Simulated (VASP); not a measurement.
# Sr3Be (Fm-3m) in VASP: further runs, part 2 of 2

VASP 6.6.1. The steps go on from the part before.

## (4) Relaxation of cell and atoms, PBEsol

This run uses another cell than the first one, of 28.53 Å³/atom.

Input file INCAR:

```
SYSTEM = Sr3Be
PREC = Accurate
ENCUT = 600
EDIFF = 1E-7
ISMEAR = -1
SIGMA = 0.1
LREAL = .False.
LASPH = .True.
NELM = 120
ALGO = Normal
ISIF = 3
LWAVE = .False.
LCHARG = .False.
GGA = PS
IBRION = 2
NSW = 80
EDIFFG = -0.02
GGA_COMPAT = .False.
NELMIN = 4
```

Input file KPOINTS:

```
regular mesh
0
Gamma
  6 6 6
  0 0 0
```

Input file POSCAR:

```
Sr3Be
1.0
    0.0000000000      3.8500000000      3.8500000000
    3.8500000000      0.0000000000      3.8500000000
    3.8500000000      3.8500000000      0.0000000000
Be Sr
1 3
Direct
    0.0000000000      0.0000000000      0.0000000000
    0.5000000000      0.5000000000      0.5000000000
    0.2500000000      0.2500000000      0.2500000000
    0.7500000000      0.7500000000      0.7500000000
```

Potentials or basis: VASP PAW PBE potentials, release 64 (Be, Sr_sv).

The run is started by

```bash
$ cat potpaw_PBE.64/Be/POTCAR potpaw_PBE.64/Sr_sv/POTCAR > POTCAR
$ mpirun -np 1 vasp_std > vasp.out
```

OUTCAR:

```text
SYSTEM = Sr3Be
   PREC = Accurate
   ENCUT = 600
   EDIFF = 1E-7
   ISMEAR = -1
   LREAL = .False.
   LASPH = .True.
   NELM = 120
   ISIF = 3
   GGA = PS
   IBRION = 2
   NSW = 80
   EDIFFG = -0.02
   NELMIN = 4

 ion  position               nearest neighbor table
   1  0.000  0.000  0.000-   3 3.33   4 3.33   4 3.33   4 3.33   4 3.33   3 3.33   3 3.33   3 3.33

   2  0.500  0.500  0.500-   3 3.33   4 3.33   3 3.33   3 3.33   3 3.33   4 3.33   4 3.33   4 3.33

   3  0.250  0.250  0.250-   1 3.33   2 3.33   1 3.33   1 3.33   1 3.33   2 3.33   2 3.33   2 3.33
                             4 3.85   4 3.85   4 3.85   4 3.85   4 3.85   4 3.85
   4  0.750  0.750  0.750-   1 3.33   2 3.33   2 3.33   2 3.33   2 3.33   1 3.33   1 3.33   1 3.33
                             3 3.85   3 3.85   3 3.85   3 3.85   3 3.85   3 3.85

  LATTYP: Found a face centered cubic cell.
 ALAT       =     7.7000000000

  Lattice vectors:

 A1 = (   0.0000000000,   3.8500000000,   3.8500000000)
 A2 = (   3.8500000000,   0.0000000000,   3.8500000000)
 A3 = (   3.8500000000,   3.8500000000,   0.0000000000)

Analysis of symmetry for initial positions (statically):
=====================================================================
 Subroutine PRICEL returns:
 Original cell was already a primitive cell.

 Routine SETGRP: Setting up the symmetry group for a
 face centered cubic supercell.

 Subroutine GETGRP returns: Found 48 space group operations
 (whereof 48 operations were pure point group operations)
 out of a pool of 48 trial point group operations.

The static configuration has the point symmetry O_h .

Analysis of symmetry for dynamics (positions and initial velocities):
=====================================================================
 Subroutine PRICEL returns:
 Original cell was already a primitive cell.

 Routine SETGRP: Setting up the symmetry group for a
 face centered cubic supercell.

 Subroutine GETGRP returns: Found 48 space group operations
 (whereof 48 operations were pure point group operations)
 out of a pool of 48 trial point group operations.

The dynamic configuration has the point symmetry O_h .

 Subroutine INISYM returns: Found 48 space group operations
 (whereof 48 operations are pure point group operations),
[... 103 lines left out ...]
   NUPDOWN=      -1.0000    fix difference up-down
   EMIN   =  10.00;   EMAX   =-10.00  energy-range for DOS
   EFERMI =   0.00;   METHOD = LEGACY
   ISMEAR =    -1;   SIGMA  =   0.10  broadening in eV -4-tet -1-fermi 0-gaus
   EFERMI_NEDOS =   21; number of points for ismear=-14 and -15
   IALGO  =     38    algorithm
   IMIX   =      4    mixing-type and parameters
     AMIX     =   0.40;   BMIX     =  1.00
     AMIX_MAG =   1.60;   BMIX_MAG =  1.00
  volume/ion in A,a.u.               =      28.53       192.55
  Fermi-wavevector in a.u.,A,eV,Ry     =   1.071488  2.024819 15.620674  1.148087
  Thomas-Fermi vector in A             =   2.207230
   LORBIT       =      0    0 simple, 1 ext, 2 COOP (PROOUT), +10 PAW based schemes
   GGA     = PS    functional components
   LHFCALC =     F    Hartree Fock is set to
   AEXX    =    0.0000 exact exchange contribution
   IVDW    =     0    specifies the selected vdW correction
   LEPSILON=     F    determine dielectric tensor
   LRPA    =     F    only Hartree local field effects (RPA)
 conjugate gradient relaxation of ions
 non-spin polarized calculation
  energy-cutoff  :      600.00
  volume of cell :      114.13
 maximum number of plane-waves:      3839
 NGX is ok and might be reduce to    48
   NGX = 21   NGY = 21   NGZ = 21

--------------------------------------- Ionic step        1  -------------------------------------------

 number of electron      32.0000000 magnetization

 Free energy of the ion-electron system (eV)
  ---------------------------------------------------
  ext. energy  EPLUGINS =         0.00000000
  ---------------------------------------------------
  free energy    TOTEN  =        -7.13184847 eV

  energy without entropy =       -7.01969328  energy(sigma->0) =       -7.07577088

------------------------ aborting loop because EDIFF is reached ----------------------------------------

  FORCE on cell =-STRESS in cart. coord.  units (eV):
  Direction    XX          YY          ZZ          XY          YZ          ZX
  --------------------------------------------------------------------------------------
  -------------------------------------------------------------------------------------
  Total        3.8057459      3.8057459      3.8057459      0.0000000      0.0000000     -0.0000000
  in kB       53.4242192     53.4242192     53.4242192      0.0000000      0.0000000     -0.0000000
  external PRESSURE =      53.4242192 kB  Pullay stress =       0.0000000 kB
[... 101 lines left out ...]
--------------------------------------- Ionic step        4  -------------------------------------------

 number of electron      32.0000000 magnetization

 Free energy of the ion-electron system (eV)
  ---------------------------------------------------
  ext. energy  EPLUGINS =         0.00000000
  ---------------------------------------------------
  free energy    TOTEN  =        -7.55949026 eV

  energy without entropy =       -7.43771396  energy(sigma->0) =       -7.49860211

 E-fermi :   2.1834     XC(G=0):  -8.3092

 val. band max:        2.1618707561   @ k =   0.1667   0.1667   0.0000
 cond. band min:       2.2472986456   @ k =   0.0000   0.0000   0.0000
 fundamental gap:      0.0854278894
 Fermi energy:         2.1833840359

 k-point     1 :       0.0000    0.0000    0.0000
  band No.  band energies     occupation
      1     -34.1149      2.00000
      2     -33.7181      2.00000
      3     -33.7057      2.00000
      4     -16.2438      2.00000
      5     -16.2438      2.00000
      6     -16.2438      2.00000
[... 388 lines left out ...]
  FREE ENERGIE OF THE ION-ELECTRON SYSTEM (eV)
  ---------------------------------------------------
  free  energy   TOTEN  =        -7.5594902556 eV

  energy  without entropy=       -7.4377139604  energy(sigma->0) =       -7.49860211

 reached required accuracy - stopping structural energy minimisation
```

CONTCAR:

```text
Sr3Be
   1.00000000000000
    -0.0000000000000000    4.1593423669411793    4.1593423669411793
     4.1593423669411793    0.0000000000000000    4.1593423669411793
     4.1593423669411793    4.1593423669411793    0.0000000000000000
  Be              Sr
     1     3
Direct
     0.0000000000000000    0.0000000000000000    0.0000000000000000
     0.5000000000000000    0.5000000000000000    0.5000000000000000
     0.2500000000000000    0.2500000000000000    0.2500000000000000
     0.7500000000000000    0.7500000000000000    0.7500000000000000

  0.00000000E+00  0.00000000E+00  0.00000000E+00
  0.00000000E+00  0.00000000E+00  0.00000000E+00
  0.00000000E+00  0.00000000E+00  0.00000000E+00
  0.00000000E+00  0.00000000E+00  0.00000000E+00
```

Run time: 4.1 min. Hardware: 1 thread of Intel Xeon Platinum 8488C (Sapphire Rapids), shared host; peak memory 0.35 GiB.

Results:

```
Free energy                           : -7.5595 eV
Relaxed volume                        : 35.98 Å³/atom
Relaxed cell                          : a = 5.882 Å, b = 5.882 Å, c = 5.882 Å, α = 60.00°, β = 60.00°, γ = 60.00°
Space group after relaxing (to 0.1 Å) : Fm-3m (No. 225)
Energy gained by relaxing             : 106.9 meV/atom
Ionic steps                           : 4
Pressure after relaxing               : 0.0 GPa
Band gap on the k mesh                : zero (bands 16 and 17 overlap by 0.10 eV)
```

The path:
```
step  energy change (eV)  largest force (eV/Å)  pressure (GPa)  volume (Å³)
   1              0.0000                0.0000            5.34       114.13
   2             -0.3571                0.0000            1.85       130.58
   3             -0.4203                0.0000           -0.50       148.19
   4             -0.4276                0.0000           -0.04       143.91
```

Final structure:
```cif
data_structure
_symmetry_space_group_name_H-M 'P 1'
_symmetry_Int_Tables_number 1
_cell_length_a 5.8822
_cell_length_b 5.8822
_cell_length_c 5.8822
_cell_angle_alpha 60.000
_cell_angle_beta 60.000
_cell_angle_gamma 60.000
_cell_volume 143.91
loop_
_atom_site_label
_atom_site_type_symbol
_atom_site_fract_x
_atom_site_fract_y
_atom_site_fract_z
_atom_site_occupancy
Be1 Be 0.00000 0.00000 0.00000 1
Sr1 Sr 0.50000 0.50000 0.50000 1
Sr2 Sr 0.25000 0.25000 0.25000 1
Sr3 Sr 0.75000 0.75000 0.75000 1
```

Levels at points of the mesh, in eV from the Fermi level:
```csv
k point,band 12,band 13,band 14,band 15,band 16,band 17,band 18,band 19,band 20
"(0.00, 0.00, 0.00)",-17.83,-4.39,-0.14,-0.14,-0.14,0.06,0.06,1.33,1.33
"(0.50, 0.00, 0.00)",-17.85,-2.93,-2.26,-0.35,-0.35,0.84,1.21,1.21,1.37
"(0.50, 0.50, 0.00)",-17.87,-2.73,-1.83,-0.75,-0.53,0.32,0.32,1.47,1.54
```

Caveat: the volume moved by over 15 % at a fixed basis, so the end points are rough; the PAW data sets were made with another functional, which shifts forces and pressure a little.

## (5) The runs side by side

```csv
task,cell,k mesh,cutoff (eV),gap on the mesh (eV),pressure (GPa)
single point,"a = 5.890 Å, angles 60.0°, 4 atoms",5 × 5 × 5,520,-,-0.2
single point,"a = 5.870 Å, angles 60.0°, 4 atoms",6 × 6 × 6,600,none,0.1
relaxation of cell and atoms,"relaxed from a = 5.445 Å, angles 60.0°, 4 atoms",6 × 6 × 6,600,none,0.0
```

Alike in all rows: level PBEsol; potentials or basis VASP PAW PBE potentials, release 64 (Be, Sr_sv); no spin polarisation; smearing fermi-dirac 0.1 eV.

Caveats: the PAW data sets were made with another functional, which shifts forces and pressure a little; the volume moved by over 15 % at a fixed basis, so the end points are rough (at least some runs).

Total energies depend on the potentials used, so only differences within one code and one set of settings carry meaning.

The gap in the log of VASP goes by the Fermi energy; the results here count the filled bands.